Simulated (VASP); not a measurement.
Here is the system:

```
Y
1.0
    1.60869    -2.78633     0.00000
    1.60869     2.78633     0.00000
    0.00000     0.00000     5.11467
Y
2
Direct
  0.33333   0.66667   0.25000
  0.66667   0.33333   0.75000
```

Method: PBEsol GGA, VASP's PBE PAW potentials (set 64) (plane waves; VASP). Run with 500 eV cut-off, 13×13×7 Γ-centred mesh, first-order Methfessel-Paxton smearing of 0.10 eV, potentials Y_sv.

Energy and stress use the plane-wave basis of the starting cell.

Q: The ions, cell shape and volume at an external pressure of 30.0 GPa are relaxed. Predict the relaxed structure.

A: 
```
Y
1.0
    1.54781    -2.68089     0.00000
    1.54781     2.68089     0.00000
    0.00000     0.00000     5.02420
Y
2
Cartesian
  1.54781   0.89363   1.25605
  1.54781  -0.89363   3.76815
```
Space group P6_3/mmc (194), at a tolerance of 0.03 Å.

Q: How do energy and volume change from the first to the last step?

A: The energy (σ→0) changes by +320.2 meV/atom and the volume by -9.1 %, in 10 ionic steps.

| step | E(σ→0) (eV) | max force (eV/Å) | pressure (GPa) | volume (Å³) |
|---|---|---|---|---|
| 1 | -12.7963 | 0.000 | 19.97 | 45.85 |
| 2 | -11.0267 | 0.000 | 47.37 | 36.97 |
| 3 | -12.1879 | 0.000 | 29.69 | 41.88 |
| 4 | -12.1691 | 0.000 | 29.98 | 41.78 |
| 5 | -12.1543 | 0.000 | 30.21 | 41.71 |
| 6 | -12.1485 | 0.000 | 30.23 | 41.66 |
| 7 | -12.1379 | 0.000 | 30.29 | 41.60 |
| 8 | -12.1391 | 0.000 | 30.26 | 41.61 |
| 9 | -12.1815 | 0.000 | 29.60 | 41.83 |
| 10 | -12.1559 | 0.000 | 29.99 | 41.70 |

The crystal is Y kept in the hcp structure, its phase at ambient pressure. At 30 GPa this is not the stable phase: under compression yttrium changes to the Sm-type and then the double-hcp stacking. This run relaxes it under an external pressure of 30 GPa. Symmetry was kept, so distortions that lower it aren't found.
